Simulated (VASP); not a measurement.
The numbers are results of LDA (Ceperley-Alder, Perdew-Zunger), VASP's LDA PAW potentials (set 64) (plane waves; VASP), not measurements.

The input files of a VASP run:

**INCAR**
```
SYSTEM = Co
PREC = Accurate
ENCUT = 400
EDIFF = 1E-6
NELM = 100
ALGO = Normal
LREAL = .FALSE.
LASPH = .TRUE.
ISMEAR = 1
SIGMA = 0.1
LMAXMIX = 4
ISPIN = 2
LORBIT = 10
LWAVE = .FALSE.
LCHARG = .FALSE.
IBRION = 2
ISIF = 3
NSW = 60
EDIFFG = -0.01
```

POSCAR:
```
Co
1
    2.4720000000     0.0000000000     0.0000000000
   -1.2360000000     2.1408150000     0.0000000000
    0.0000000000     0.0000000000     4.0211400000
Co
2
Direct
  0.3333330000   0.6666670000   0.2500000000
  0.6666670000   0.3333330000   0.7500000000
```

File KPOINTS:
```
Regular mesh
0
Gamma
15 15 8
0 0 0
```

POTCAR, in this order: Co (LDA.64 set). Program: vasp_std. The INCAR's line for the spin-polarised start is left out here.

The resulting files:

File OUTCAR:
```
 ion  position               nearest neighbor table
   1  0.333  0.667  0.250-   2 2.47   2 2.47   2 2.47   2 2.47   2 2.47   2 2.47
   2  0.667  0.333  0.750-   1 2.47   1 2.47   1 2.47   1 2.47   1 2.47   1 2.47
  LATTYP: Found a hexagonal cell.
 ALAT       =     2.4720000000
 C/A-ratio  =     1.6266747573
 Subroutine PRICEL returns:
 Original cell was already a primitive cell.
 Subroutine GETGRP returns: Found 24 space group operations
The static configuration has the point symmetry D_3d.
 The point group associated with its full space group is D_6h.
The dynamic configuration has the point symmetry D_3d.
The overall configuration has the point symmetry D_3d.
 Subroutine INISYM returns: Found 24 space group operations
 Subroutine IBZKPT returns following result:
 Found    135 irreducible k-points:

 Following reciprocal coordinates:
            Coordinates               Weight
  0.000000  0.000000  0.000000      1.000000
  0.066667 -0.000000  0.000000      6.000000
  0.133333 -0.000000  0.000000      6.000000
  0.200000  0.000000  0.000000      6.000000
  0.266667 -0.000000  0.000000      6.000000
  0.333333 -0.000000  0.000000      6.000000
  0.400000 -0.000000  0.000000      6.000000
  0.466667  0.000000  0.000000      6.000000
  0.066667  0.066667  0.000000      6.000000
  0.133333  0.066667  0.000000     12.000000
  0.200000  0.066667  0.000000     12.000000
  0.266667  0.066667  0.000000     12.000000
  0.333333  0.066667  0.000000     12.000000
  0.400000  0.066667  0.000000     12.000000
  0.466667  0.066667  0.000000      6.000000
  0.133333  0.133333  0.000000      6.000000
  0.200000  0.133333  0.000000     12.000000
  0.266667  0.133333  0.000000     12.000000
  0.333333  0.133333  0.000000     12.000000
  0.400000  0.133333  0.000000     12.000000
  0.200000  0.200000  0.000000      6.000000
  0.266667  0.200000  0.000000     12.000000
  0.333333  0.200000  0.000000     12.000000
  0.400000  0.200000  0.000000      6.000000
  0.266667  0.266667  0.000000      6.000000
  0.333333  0.266667  0.000000     12.000000
  0.333333  0.333333  0.000000      2.000000
  0.000000  0.000000  0.125000      2.000000
  0.066667 -0.000000  0.125000     12.000000
  0.133333 -0.000000  0.125000     12.000000
  0.200000  0.000000  0.125000     12.000000
  0.266667 -0.000000  0.125000     12.000000
  0.333333 -0.000000  0.125000     12.000000
  0.400000 -0.000000  0.125000     12.000000
  0.466667  0.000000  0.125000     12.000000
  0.066667  0.066667  0.125000     12.000000
  0.133333  0.066667  0.125000     24.000000
  0.200000  0.066667  0.125000     24.000000
  0.266667  0.066667  0.125000     24.000000
  0.333333  0.066667  0.125000     24.000000
   k-points           NKPTS =    135   k-points in BZ     NKDIM =    135   number of bands    NBANDS=     15
   number of dos      NEDOS =    301   number of ions     NIONS =      2
   total plane-waves  NPLWV =   7168
   dimension x,y,z NGX =    16 NGY =   16 NGZ =   28
   dimension x,y,z NGXF=    32 NGYF=   32 NGZF=   56
   ions per type =               2
   PREC   = accura    normal or accurate (medium, high low for compatibility)
   ISTART =      0    job   : 0-new  1-cont  2-samecut
   ICHARG =      2    charge: 1-file 2-atom 10-const
   ISPIN  =      2    spin polarized calculation?
   LNONCOLLINEAR =      F non collinear calculations
   LSORBIT =      F    spin-orbit coupling
   INIWAV =      1    electr: 0-lowe 1-rand  2-diag
   ENCUT  =  400.0 eV  29.40 Ry    5.42 a.u.   4.03  4.03  6.56*2*pi/ulx,y,z
   NELM   =    100;   NELMIN=  2; NELMDL= -5     # of ELM steps
   EDIFF  = 0.1E-05   stopping-criterion for ELM
...
```

**OSZICAR**
```
       N       E                     dE             d eps       ncg     rms          rms(c)
DAV:   1     0.691154246621E+02    0.69115E+02   -0.70147E+03  8283   0.133E+03
DAV:   2    -0.166307114570E+02   -0.85746E+02   -0.79467E+02  8114   0.241E+02
DAV:   3    -0.185379755774E+02   -0.19073E+01   -0.18553E+01  9829   0.503E+01
DAV:   4    -0.185691030203E+02   -0.31127E-01   -0.31121E-01 11518   0.487E+00
DAV:   5    -0.185693896004E+02   -0.28658E-03   -0.28658E-03 10076   0.438E-01    0.155E+01
DAV:   6    -0.167020467471E+02    0.18673E+01   -0.14534E+01  8709   0.792E+01    0.769E+00
DAV:   7    -0.162259893739E+02    0.47606E+00   -0.20934E+00  9052   0.290E+01    0.382E+00
DAV:   8    -0.162018796125E+02    0.24110E-01   -0.14120E-02 11938   0.130E+00    0.179E+00
DAV:   9    -0.161860026006E+02    0.15877E-01   -0.39807E-03 11972   0.109E+00    0.494E-01
DAV:  10    -0.161851093399E+02    0.89326E-03   -0.39530E-04 10730   0.272E-01    0.167E-01
DAV:  11    -0.161849826565E+02    0.12668E-03   -0.51703E-05 10937   0.115E-01    0.329E-02
DAV:  12    -0.161849723300E+02    0.10327E-04   -0.46895E-06  8633   0.222E-02    0.192E-02
DAV:  13    -0.161849686839E+02    0.36462E-05   -0.21328E-06  5830   0.212E-02    0.916E-03
DAV:  14    -0.161849688092E+02   -0.12531E-06   -0.43872E-07  4733   0.921E-03
   1 F= -.16184969E+02 E0= -.16185355E+02  d E =-.161850E+02  mag=     3.1123
       N       E                     dE             d eps       ncg     rms          rms(c)
DAV:   1    -0.208774652938E+02   -0.46925E+01   -0.56332E+01  8156   0.133E+02    0.201E+01
DAV:   2    -0.167128603660E+02    0.41646E+01   -0.17065E+01  8877   0.920E+01    0.973E+00
DAV:   3    -0.162598033966E+02    0.45306E+00   -0.15268E+00  9122   0.251E+01    0.479E+00
DAV:   4    -0.161817358211E+02    0.78068E-01   -0.25701E-02 10120   0.153E+00    0.166E+00
DAV:   5    -0.161194303406E+02    0.62305E-01   -0.13697E-02 12845   0.161E+00    0.303E-01
DAV:   6    -0.161193634774E+02    0.66863E-04   -0.37873E-03  9396   0.103E+00    0.133E-01
DAV:   7    -0.161195106141E+02   -0.14714E-03   -0.10997E-04 12462   0.140E-01    0.756E-02
DAV:   8    -0.161195494829E+02   -0.38869E-04   -0.33400E-05  9941   0.102E-01    0.621E-02
DAV:   9    -0.161195525117E+02   -0.30288E-05   -0.45911E-06  7761   0.332E-02    0.432E-02
DAV:  10    -0.161195564037E+02   -0.38920E-05   -0.27983E-06  5830   0.267E-02    0.203E-02
DAV:  11    -0.161195570181E+02   -0.61436E-06   -0.18448E-06  5956   0.234E-02
   2 F= -.16119557E+02 E0= -.16119557E+02  d E =0.654118E-01  mag=     2.6442
       N       E                     dE             d eps       ncg     rms          rms(c)
DAV:   1    -0.178916797361E+02   -0.17721E+01   -0.20731E+01  8107   0.905E+01    0.102E+01
DAV:   2    -0.165750153180E+02    0.13167E+01   -0.74275E+00  8849   0.547E+01    0.595E+00
DAV:   3    -0.163050700480E+02    0.26995E+00   -0.73466E-01  8849   0.180E+01    0.297E+00
DAV:   4    -0.162799856145E+02    0.25084E-01   -0.12960E-02  9663   0.127E+00    0.122E+00
DAV:   5    -0.162562871133E+02    0.23699E-01   -0.67654E-03 12383   0.112E+00    0.213E-01
DAV:   6    -0.162562627542E+02    0.24359E-04   -0.36820E-04  9261   0.233E-01    0.817E-02
DAV:   7    -0.162563299105E+02   -0.67156E-04   -0.23029E-05 10820   0.556E-02    0.478E-02
DAV:   8    -0.162563365105E+02   -0.66000E-05   -0.47860E-06  9315   0.272E-02    0.135E-02
DAV:   9    -0.162563357877E+02    0.72281E-06   -0.27998E-07  4302   0.940E-03
   3 F= -.16256336E+02 E0= -.16256119E+02  d E =-.713670E-01  mag=     2.9942
       N       E                     dE             d eps       ncg     rms          rms(c)
DAV:   1    -0.162576767835E+02   -0.13403E-02   -0.14585E-02  8121   0.231E+00    0.285E-01
DAV:   2    -0.162566996673E+02    0.97712E-03   -0.52147E-03  8744   0.154E+00    0.170E-01
DAV:   3    -0.162564982186E+02    0.20145E-03   -0.57011E-04  8814   0.501E-01    0.777E-02
DAV:   4    -0.162564791809E+02    0.19038E-04   -0.74636E-06 10280   0.344E-02    0.278E-02
DAV:   5    -0.162564623460E+02    0.16835E-04   -0.29562E-06  9019   0.264E-02    0.417E-03
DAV:   6    -0.162564624282E+02   -0.82157E-07   -0.94060E-07  5263   0.104E-02
   4 F= -.16256462E+02 E0= -.16256236E+02  d E =-.714936E-01  mag=     2.9896
       N       E                     dE             d eps       ncg     rms          rms(c)
DAV:   1    -0.162568282130E+02   -0.36587E-03   -0.45928E-03  8121   0.129E+00    0.159E-01
DAV:   2    -0.162565220569E+02    0.30616E-03   -0.16329E-03  8786   0.859E-01    0.951E-02
DAV:   3    -0.162564592812E+02    0.62776E-04   -0.17727E-04  8842   0.280E-01    0.434E-02
DAV:   4    -0.162564533980E+02    0.58832E-05   -0.22321E-06  8307   0.192E-02    0.156E-02
DAV:   5    -0.162564481635E+02    0.52344E-05   -0.79847E-07  4618   0.153E-02    0.245E-03
DAV:   6    -0.162564481988E+02   -0.35303E-07   -0.49272E-07  4085   0.899E-03
   5 F= -.16256448E+02 E0= -.16256218E+02  d E =-.714794E-01  mag=     2.9870
       N       E                     dE             d eps       ncg     rms          rms(c)
DAV:   1    -0.162580897018E+02   -0.16415E-02   -0.46435E-02  9087   0.189E+00    0.238E-01
DAV:   2    -0.162570545814E+02    0.10351E-02   -0.97355E-04 10414   0.589E-01    0.121E-01
DAV:   3    -0.162567335632E+02    0.32102E-03   -0.41289E-04 10486   0.279E-01    0.646E-02
DAV:   4    -0.162567234835E+02    0.10080E-04   -0.48996E-05  9753   0.114E-01    0.135E-02
DAV:   5    -0.162567208475E+02    0.26361E-05   -0.23568E-06  7589   0.272E-02    0.607E-03
DAV:   6    -0.162567197186E+02    0.11288E-05   -0.64160E-07  4141   0.179E-02    0.306E-03
DAV:   7    -0.162567196930E+02    0.25644E-07   -0.37877E-07  4100   0.618E-03
   6 F= -.16256720E+02 E0= -.16256494E+02  d E =-.271494E-03  mag=     2.9888
       N       E                     dE             d eps       ncg     rms          rms(c)
DAV:   1    -0.162567212319E+02   -0.15133E-05   -0.44541E-05  9066   0.579E-02    0.749E-03
DAV:   2    -0.162567202097E+02    0.10223E-05   -0.78172E-07  4582   0.178E-02    0.389E-03
DAV:   3    -0.162567198437E+02    0.36594E-06   -0.68845E-07  4120   0.951E-03
   7 F= -.16256720E+02 E0= -.16256494E+02  d E =-.271645E-03  mag=     2.9888
       N       E                     dE             d eps       ncg     rms          rms(c)
DAV:   1    -0.162567201789E+02    0.30748E-07   -0.16189E-05  9164   0.348E-02    0.463E-03
DAV:   2    -0.162567198086E+02    0.37036E-06   -0.26351E-07  4197   0.103E-02
   8 F= -.16256720E+02 E0= -.16256494E+02  d E =-.271610E-03  mag=     2.9888
       N       E                     dE             d eps       ncg     rms          rms(c)
DAV:   1    -0.162580560256E+02   -0.13358E-02   -0.16281E-02  8107   0.244E+00    0.300E-01
DAV:   2    -0.162569655536E+02    0.10905E-02   -0.58536E-03  8737   0.162E+00    0.180E-01
DAV:   3    -0.162567409641E+02    0.22459E-03   -0.63770E-04  8730   0.530E-01    0.824E-02
DAV:   4    -0.162567199715E+02    0.20993E-04   -0.82475E-06 10059   0.363E-02    0.296E-02
DAV:   5    -0.162567013314E+02    0.18640E-04   -0.35189E-06 10095   0.278E-02    0.437E-03
DAV:   6    -0.162567014916E+02   -0.16024E-06   -0.71884E-07  4836   0.819E-03
   9 F= -.16256701E+02 E0= -.16256485E+02  d E =0.183170E-04  mag=     2.9939
       N       E                     dE             d eps       ncg     rms          rms(c)
DAV:   1    -0.162572198333E+02   -0.51850E-03   -0.57611E-03  8100   0.145E+00    0.179E-01
DAV:   2    -0.162568319382E+02    0.38790E-03   -0.20721E-03  8716   0.966E-01    0.107E-01
DAV:   3    -0.162567526325E+02    0.79306E-04   -0.22459E-04  8667   0.315E-01    0.491E-02
DAV:   4    -0.162567451340E+02    0.74985E-05   -0.28340E-06  8822   0.215E-02    0.175E-02
DAV:   5    -0.162567384025E+02    0.67315E-05   -0.97085E-07  4699   0.167E-02    0.280E-03
DAV:   6    -0.162567384452E+02   -0.42700E-07   -0.56743E-07  4281   0.905E-03
  10 F= -.16256738E+02 E0= -.16256516E+02  d E =-.186366E-04  mag=     2.9909
```

**OUTCAR**
```
------------------------ aborting loop because EDIFF is reached ----------------------------------------
  FORCE on cell =-STRESS in cart. coord.  units (eV):
  Direction    XX          YY          ZZ          XY          YZ          ZX
  --------------------------------------------------------------------------------------
  Total       -0.0050199     -0.0050199     -0.0071447      0.0000000     -0.0000000      0.0000000
  in kB       -0.4038594     -0.4038594     -0.5747956      0.0000000     -0.0000000      0.0000000
  external PRESSURE =      -0.4608381 kB  Pullay stress =       0.0000000 kB
  volume of cell :       19.91
      direct lattice vectors                 reciprocal lattice vectors
     2.425194711 -0.000000000 -0.000000000     0.412338026  0.238063449 -0.000000000
    -1.212597356  2.100280419  0.000000000     0.000000000  0.476126898 -0.000000000
    -0.000000000  0.000000000  3.909807305     0.000000000 -0.000000000  0.255767081
 POSITION                                       TOTAL-FORCE (eV/Angst)
 -----------------------------------------------------------------------------------
     -0.00000      1.40019      0.97745        -0.000000     -0.000000      0.000000
      1.21260      0.70009      2.93236         0.000000      0.000000      0.000000
 -----------------------------------------------------------------------------------
    total drift:                                0.000016      0.000016     -0.000030
  FREE ENERGIE OF THE ION-ELECTRON SYSTEM (eV)
  ---------------------------------------------------
  free  energy   TOTEN  =       -16.2567384452 eV

  energy  without entropy=      -16.2560711616  energy(sigma->0) =      -16.25651602

 total charge

# of ion       s       p       d       tot
------------------------------------------
    1        0.526   0.595   7.340   8.461
    2        0.526   0.595   7.340   8.461
--------------------------------------------------
tot          1.052   1.189  14.681  16.922

 magnetization (x)

# of ion       s       p       d       tot
------------------------------------------
    1       -0.013  -0.038   1.538   1.487
    2       -0.013  -0.038   1.538   1.487
--------------------------------------------------
tot         -0.026  -0.076   3.077   2.975

 reached required accuracy - stopping structural energy minimisation
```
(Selected blocks of OUTCAR.)

**CONTCAR**
```
Co
   1.00000000000000
     2.4251947112792860   -0.0000000000000000   -0.0000000000000000
    -1.2125973556396430    2.1002804194164510    0.0000000000000000
    -0.0000000000000000    0.0000000000000000    3.9098073049212223
  Co
     2
Direct
     0.3333330000000032    0.6666669999999968    0.2500000000000000
     0.6666669999999968    0.3333330000000032    0.7500000000000000
```

File OUTCAR:
```
 val. band max:       11.1770134865   @ k =   0.2667   0.1333   0.0000

 cond. band min:      11.1852154263   @ k =   0.1333   0.1333   0.1250


 Fermi energy:        11.1845306141

 spin component 1

 k-point     1 :       0.0000    0.0000    0.0000
  band No.  band energies     occupation
      1       1.7711      1.00000
      2       5.7079      1.00000
      3       8.6052      1.00000
      4       8.6192      1.00000
      5       8.6192      1.00000
      6       8.9902      1.00000
      7       8.9902      1.00000
      8       9.3859      1.00000
      9       9.3859      1.00000
     10      10.6777      1.00000
     11      10.6777      1.00000
     12      11.1116      0.96961
     13      18.4767      0.00000
     14      33.8471      0.00000
     15      37.2069      0.00000

 k-point     2 :       0.0667   -0.0000    0.0000
  band No.  band energies     occupation
      1       1.9375      1.00000
      2       5.8120      1.00000
      3       8.4038      1.00000
      4       8.7029      1.00000
      5       8.7941      1.00000
      6       8.9496      1.00000
      7       9.0646      1.00000
      8       9.2825      1.00000
      9       9.3314      1.00000
     10       9.8813      1.00000
     11      10.7018      1.00000
     12      12.1159     -0.00000
     13      18.4975      0.00000
     14      32.8691      0.00000
     15      35.0225      0.00000

 k-point     3 :       0.1333   -0.0000    0.0000
  band No.  band energies     occupation
      1       2.4249      1.00000
      2       6.0915      1.00000
      3       8.1502      1.00000
      4       8.7252      1.00000
      5       8.8035      1.00000
      6       8.9455      1.00000
      7       9.0446      1.00000
      8       9.1887      1.00000
      9       9.2782      1.00000
     10       9.4241      1.00000
     11      10.7591      1.00000
     12      13.4494      0.00000
     13      18.5685      0.00000
...
```

Energy and stress use the plane-wave basis of the starting cell. The run has a spin-polarised start.

The structure comes from a computed database's Co entry (P6_3/mmc); how it stands against other phases isn't given here. This run relaxes it. Symmetry was kept, so distortions that lower it aren't found.
